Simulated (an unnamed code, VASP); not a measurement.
# SnO in two plane-wave programs, part 2 of 2

One calculation is typed for both programs; each brings its own data sets. How far apart do they land? The cell is generated by rule, not measured, and may not be a known phase. The cell is taken from a series of runs on this material, whose earlier steps may have relaxed, scaled, displaced or heated it; both programs get it as it stands.

VASP 6.6.1 and the unnamed code.

So far: The structure; the unnamed code: relaxation of cell and atoms, PBEsol, pair 1; VASP: relaxation of cell and atoms, PBEsol, pair 1; Differences.

### 5. VASP: relaxation of cell and atoms, PBEsol, pair 2

Level of this step: PBEsol; plane waves and PAW (Sn_d, O); invented cell (VASP).

The relaxed volume is the usual yardstick between codes: in a stiff, nearly cubic crystal its relative difference is about their pressure difference at one cell divided by the bulk modulus. Its start cell is another than that of the pair before, and may be another structure of the material.

INCAR

```
SYSTEM = SnO
PREC = Accurate
ENCUT = 600
EDIFF = 1E-07
NELM = 120
ISMEAR = 0
SIGMA = 0.01
LREAL = .FALSE.
ALGO = Normal
GGA = PS
NBANDS = 16
LORBIT = 11
LWAVE = .FALSE.
LCHARG = .FALSE.
ISIF = 3
IBRION = 2
NSW = 80
EDIFFG = -0.005
LASPH = .TRUE.
GGA_COMPAT = .FALSE.
NELMIN = 4
EFERMI = MIDGAP
KPAR = 2
```

POSCAR

```
SnO
1.0
    3.1879280000      0.0000000000      0.0000000000
    0.0000000000      2.2724210000      2.4585360000
    0.0000000000     -2.2724210000      2.4585360000
Sn O
1 1
Direct
    0.0000000000      0.0513004487      0.0513004487
    0.5000000000      0.3295379852      0.3295379852
```

KPOINTS

```
Automatic mesh
0
Gamma
8 8 8
0 0 0
```

Potentials, in the order of the species: Sn_d and O (PBE family, release 64).

Started as:

```
$ mpirun -np 2 vasp_std
```

Numbers of over 12 decimals in the logs are rounded to 6 here.

What it wrote:

```text
[banner, memory and clock lines left out]
running    2 mpi-ranks, on    1 nodes
[...]
[... a notice as in an earlier step ...]

 LDA part: xc-table for (Slater+PW92), standard interpolation
 POSCAR, INCAR and KPOINTS ok, starting setup
[...]
entering main loop
       N       E                     dE             d eps       ncg     rms          rms(c)
DAV:   1     0.153155425313E+03    0.15316E+03   -0.10812E+04  3392   0.207E+03
DAV:   2     0.539850204106E+00   -0.15262E+03   -0.14640E+03  3816   0.429E+02
DAV:   3    -0.127577592251E+02   -0.13298E+02   -0.13252E+02  3928   0.110E+02
DAV:   4    -0.130335547214E+02   -0.27580E+00   -0.27575E+00  4000   0.174E+01
[...]
DAV:  13    -0.112609069538E+02    0.73942E-06   -0.30073E-06  4568   0.209E-02    0.300E-03
DAV:  14    -0.112609068465E+02    0.10736E-06   -0.48093E-07  3536   0.921E-03    0.372E-04
DAV:  15    -0.112609068100E+02    0.36441E-07   -0.62733E-08  1832   0.210E-03
   1 F= -.11260907E+02 E0= -.11260907E+02  d E =-.112609E+02
[... from here on, the cycles between the ionic steps are left out ...]
   2 F= -.11261072E+02 E0= -.11261072E+02  d E =-.165098E-03
   3 F= -.11261132E+02 E0= -.11261132E+02  d E =-.225642E-03
   4 F= -.11261333E+02 E0= -.11261333E+02  d E =-.201025E-03
   5 F= -.11261538E+02 E0= -.11261538E+02  d E =-.405129E-03
   6 F= -.11261541E+02 E0= -.11261541E+02  d E =-.408473E-03
   7 F= -.11261538E+02 E0= -.11261538E+02  d E =-.405275E-03
   8 F= -.11261541E+02 E0= -.11261541E+02  d E =-.408911E-03
   9 F= -.11261554E+02 E0= -.11261554E+02  d E =-.124158E-04
 trial-energy change:   -0.000012  1 .order   -0.000013   -0.000018   -0.000007
 step:   2.3170(harm=  2.3170)  dis= 0.00028  next Energy=   -11.261556 (dE=-0.151E-04)
 reached required accuracy - stopping structural energy minimisation
```

Parts of OUTCAR (step 5):

```text
  Total        0.0061290     -0.0045036     -0.0034833      0.0000000      0.0000000      0.0000000
  in kB        0.2783174     -0.2045063     -0.1581760      0.0000000      0.0000000      0.0000000
  external PRESSURE =      -0.0281216 kB  Pullay stress =       0.0000000 kB

 POSITION                                       TOTAL-FORCE (eV/Angst)
 -----------------------------------------------------------------------------------
      0.00000      0.00000      0.24465         0.000000      0.000000      0.002176
      1.59414      0.00000      1.62587         0.000000      0.000000     -0.002176
 -----------------------------------------------------------------------------------
    total drift:                               -0.000000     -0.000000      0.000233

  FREE ENERGIE OF THE ION-ELECTRON SYSTEM (eV)
  ---------------------------------------------------
  free  energy   TOTEN  =       -11.2615537789 eV

  energy  without entropy=      -11.2615537789  energy(sigma->0) =      -11.26155378

[... 1 part as in an earlier step ...]

[... 3 further parts left out ...]
[key lines of the parts left out:]
E-fermi :   6.3982
```

The run keeps the 4 symmetry operations of its start, so it cannot find a distortion of lower symmetry.

### 6. The unnamed code: relaxation of cell and atoms, PBEsol, pair 2

The same cell, functional and mesh now go to the unnamed code, which takes its cutoff from its data sets.

The cell is taken from a series of runs on this material, whose earlier steps may have relaxed, scaled, displaced or heated it; both programs get it as it stands.

input.yaml

```yaml
crystal:
  lattice:
    - [3.1879275703, 0.0, 0.0]
    - [0.0, 2.2724209176, 2.4585364708]
    - [0.0, -2.2724209176, 2.4585364708]
  atoms:
    - { symbol: Sn, position: [0.0, 0.0513004104, 0.0513004104] }
    - { symbol: O, position: [0.5, 0.3295378223, 0.3295378223] }
kpoints:
  mp_grid: { grid: [8, 8, 8] }
hamiltonian:
  xc: pbesol
scf:
  occupations: { method: fixed }
output:
  forces: true
  stress: true
  eigenvalues: true
relax:
  adjacent_minimum: "off"
  f_tol: 0.001
  max_steps: 60
  cell: { stress_tol: 0.01 }
```

Started as:

```
$ dft run input.yaml --threads 4 --pin off --max-ram 7168MiB --backend cpu --events-out ev --progress --plain --runs-dir out
```

What it wrote:

```text
[...]
Crystal: 2 atoms, lattice volume = 35.621 Å³
Basis set: ecut = 420 eV, 681 PW (Γ), exchange–correlation on 48×48×48 points (8 copies of the dense FFT grid, shifted against one another)
Bands: 14, of which v1, the nominal top of the filled ones, is band 10 counted from 1 (9 counted from 0)
Symmetry: 4 space group operations
[...]
k-points: 105 of 512 (time reversal used)
[...]
k-point 104: bands = [... 6 lower, 2.8428, 4.1842, 5.7593, 7.2194, 9.5552, 12.0569, 12.3666, 18.4631]
--- Relaxed structure (3 steps of the walk, 3 accepted, 1 SCFs on fresh bases) ---
[...]
cell:  # Å, volume = 35.6306 Å³
    - [3.188528, 0.0, 0.0]
    - [0.0, 2.271753, 2.459472]
    - [0.0, -2.271753, 2.459472]
  atoms:
    - { symbol: Sn, position: [0.0, 0.051393, 0.051393] }
    - { symbol: O, position: [0.5, 0.329445, 0.329445] }
[key lines of the parts left out:]
SCF converged after 6 iterations
Free energy (F): -6509.863478 eV
Fermi energy:    8.514991 eV
P = ⅓ Tr σ = 0.0009 GPa (0.009 kbar)
```

Elapsed: 5.2 s, on 4 threads of Arm Neoverse V2, shared host.

### 7. Side by side

What differs besides the data sets and the points named for the pairs above, as far as they apply: fixed occupations in the unnamed code, narrow Gaussian smearing in VASP. Total energies have different zeros and are not compared.

The two programs side by side:

```tsv
quantity	unnamed code	VASP	difference
volume (Å³)	35.63	35.28	+0.99 %
edge a after relaxation, in the typed setting (Å)	3.188	3.188	+0.01 %
edge b after relaxation, in the typed setting (Å)	3.348	3.333	+0.46 %
```

### 8. The unnamed code: relaxation of cell and atoms, PBEsol, pair 3

The relaxed volume is the usual yardstick between codes: in a stiff, nearly cubic crystal its relative difference is about their pressure difference at one cell divided by the bulk modulus. This pair takes another cell of the material, with 4 atoms against 2 for the pair before.

The cell is taken from a series of runs on this material, whose earlier steps may have relaxed, scaled, displaced or heated it; both programs get it as it stands.

input.yaml, the sections that differ from step 6:

```yaml
crystal:
  lattice:
    - [3.1235102797, -3.4773394612, 0.0]
    - [3.1235102797, 3.4773394612, 0.0]
    - [0.0, 0.0, 2.9378134181]
  atoms:
    - { symbol: Sn, position: [0.2299607811, 0.2299607811, 0.0] }
    - { symbol: Sn, position: [0.7700392189, 0.7700392189, 0.0] }
    - { symbol: O, position: [0.8219978576, 0.1780021424, 0.5] }
    - { symbol: O, position: [0.1780021424, 0.8219978576, 0.5] }
kpoints:
  mp_grid: { grid: [8, 8, 12] }
scf:
  occupations: { method: methfessel_paxton, width: 0.15 }
# hamiltonian, output, relax: as in step 6
```

What it wrote:

```text
[...]
Crystal: 4 atoms, lattice volume = 63.818 Å³
Basis set: ecut = 420 eV, 1265 PW (Γ), exchange–correlation on 64×64×40 points (8 copies of the dense FFT grid, shifted against one another)
Bands: 24, of which v1, the nominal top of the filled ones, is band 20 counted from 1 (19 counted from 0)
Symmetry: 8 space group operations
[...]
k-points: 147 of 768
[...]
--- Relaxed structure (1 steps of the walk, 1 accepted, 1 SCFs on fresh bases) ---
[...]
cell:  # Å, volume = 63.8182 Å³
    - [3.1235102797, -3.4773394612, 0.0]
    - [3.1235102797, 3.4773394612, 0.0]
    - [0.0, 0.0, 2.9378134181]
  atoms:
    - { symbol: Sn, position: [0.229961, 0.229961, 0.0] }
    - { symbol: Sn, position: [0.7700392189, 0.7700392189, 0.0] }
    - { symbol: O, position: [0.8219978576, 0.178002, 0.5] }
    - { symbol: O, position: [0.178002, 0.8219978576, 0.5] }
[key lines of the parts left out:]
SCF converged after 7 iterations
Free energy (F): -13018.841820 eV
Fermi energy:    10.443469 eV
P = ⅓ Tr σ = 0.0020 GPa (0.020 kbar)
```

Run time: 5.9 s. Hardware: 4 threads of Arm Neoverse V2, shared host.

### 9. VASP: relaxation of cell and atoms, PBEsol, pair 3

The same cell, functional, mesh and smearing now go to VASP, with its own data sets.

INCAR, as its differences from that of step 5:

```diff
@@ -5,4 +5,4 @@
 NELM = 120
-ISMEAR = 0
-SIGMA = 0.01
+ISMEAR = 1
+SIGMA = 0.15
 LREAL = .FALSE.
@@ -10,3 +10,3 @@
 GGA = PS
-NBANDS = 16
+NBANDS = 26
 LORBIT = 11
@@ -21,3 +21,2 @@
 NELMIN = 4
-EFERMI = MIDGAP
 KPAR = 2
```

POSCAR

```
SnO
1.0
    3.1235100000     -3.4773390000      0.0000000000
    3.1235100000      3.4773390000      0.0000000000
    0.0000000000      0.0000000000      2.9378130000
Sn O
2 2
Direct
    0.2299608453      0.2299608453      0.0000000000
    0.7700393147      0.7700393147      0.0000000000
    0.8219979415      0.1780020585      0.5000001702
    0.1780020585      0.8219979415      0.5000001702
```

KPOINTS

```
Automatic mesh
0
Gamma
8 8 12
0 0 0
```

Started as:

```
$ mpirun -np 2 vasp_std
```

What it wrote:

```text
[banner, memory and clock lines left out]
running    2 mpi-ranks, on    1 nodes
[...]
[... a notice as in an earlier step ...]

 LDA part: xc-table for (Slater+PW92), standard interpolation
 POSCAR, INCAR and KPOINTS ok, starting setup
[...]
entering main loop
       N       E                     dE             d eps       ncg     rms          rms(c)
DAV:   1     0.434377882178E+03    0.43438E+03   -0.22360E+04  7798   0.264E+03
DAV:   2     0.405184332412E+02   -0.39386E+03   -0.38272E+03  8000   0.588E+02
DAV:   3    -0.219719147023E+02   -0.62490E+02   -0.61103E+02  9012   0.196E+02
DAV:   4    -0.249078389177E+02   -0.29359E+01   -0.29200E+01  8648   0.452E+01
[...]
DAV:  13    -0.216610111042E+02    0.10509E-05   -0.75688E-06  8526   0.213E-02    0.518E-03
DAV:  14    -0.216610108184E+02    0.28578E-06   -0.55683E-07  9424   0.714E-03    0.651E-04
DAV:  15    -0.216610107653E+02    0.53177E-07   -0.27007E-08  4136   0.125E-03
   1 F= -.21661011E+02 E0= -.21660977E+02  d E =-.216610E+02
[... from here on, the cycles between the ionic steps are left out ...]
   2 F= -.21661129E+02 E0= -.21661096E+02  d E =-.118235E-03
   3 F= -.21661153E+02 E0= -.21661120E+02  d E =-.142715E-03
   4 F= -.21661271E+02 E0= -.21661241E+02  d E =-.117422E-03
   5 F= -.21661420E+02 E0= -.21661397E+02  d E =-.266313E-03
   6 F= -.21661450E+02 E0= -.21661430E+02  d E =-.302614E-04
   7 F= -.21661450E+02 E0= -.21661430E+02  d E =-.302591E-04
   8 F= -.21661468E+02 E0= -.21661450E+02  d E =-.176538E-04
   9 F= -.21661470E+02 E0= -.21661454E+02  d E =-.198875E-04
  10 F= -.21661462E+02 E0= -.21661448E+02  d E =0.808009E-05
  11 F= -.21661474E+02 E0= -.21661459E+02  d E =-.448972E-05
[...]
reached required accuracy - stopping structural energy minimisation
```

Hardware: 2 MPI ranks of Intel Xeon Platinum 8488C (Sapphire Rapids), shared host.

From OUTCAR (step 9):

```text
  Total        0.0034291      0.0040548     -0.0022090      0.0000000      0.0000000      0.0000000
  in kB        0.0865151      0.1023017     -0.0557330      0.0000000      0.0000000      0.0000000
  external PRESSURE =       0.0443612 kB  Pullay stress =       0.0000000 kB

 POSITION                                       TOTAL-FORCE (eV/Angst)
 -----------------------------------------------------------------------------------
      1.44052      0.00000      0.00000         0.000362      0.000000      0.000000
      4.79505      0.00000      0.00000        -0.000362     -0.000000      0.000000
      3.11778     -2.22270      1.47037         0.000000      0.000102      0.000000
      3.11778      2.22270      1.47037        -0.000000     -0.000102      0.000000
 -----------------------------------------------------------------------------------
    total drift:                               -0.000443      0.000000     -0.001143

  FREE ENERGIE OF THE ION-ELECTRON SYSTEM (eV)
  ---------------------------------------------------
  free  energy   TOTEN  =       -21.6614744299 eV

  energy  without entropy=      -21.6614284520  energy(sigma->0) =      -21.66145910

[... 1 part as in an earlier step ...]

[... 3 further parts left out ...]
[key lines of the parts left out:]
E-fermi :   7.4148
```

The run keeps the 8 symmetry operations of its start, so it cannot find a distortion of lower symmetry.

### 10. Side by side

Both answers:

```tsv
quantity	unnamed code	VASP	difference
volume (Å³)	63.82	63.50	+0.50 %
edge a after relaxation, in the typed setting (Å)	4.674	4.660	+0.31 %
edge c after relaxation, in the typed setting (Å)	2.938	2.941	-0.10 %
```

### 11. What came out

```json
{
  "difference in edge c after relaxation, in the typed setting (relaxation of cell and atoms, PBEsol, pair 1)": "0.074 %",
  "difference in volume (relaxation of cell and atoms, PBEsol, pair 2)": "0.99 %",
  "difference in volume (relaxation of cell and atoms, PBEsol, pair 3)": "0.50 %"
}
```

The difference in volume is 0.99 % (relaxation of cell and atoms, PBEsol, pair 2), within the 1.2 % picked in this series as the mark of a large difference, as far as the stopping tolerances let one tell. 5 further pairs of this series are not shown here. How closely two codes agree says nothing of how well the functional describes the real material.

[Lines on the potential files, build, host, timing and source positions are cut from VASP's logs without a mark.]

[Logs are printed without paths, hosts, clocks, repeated set-up lines and the standing remarks that a program may print on its own settings, such as how far it seeks lower states.]

[Hosts, paths, dates, database ids (printed as entryN), source tags and the programs' standing remarks are cut or masked in the printed files.]

[VASP runs that did not converge can be left out without a line of their own.]
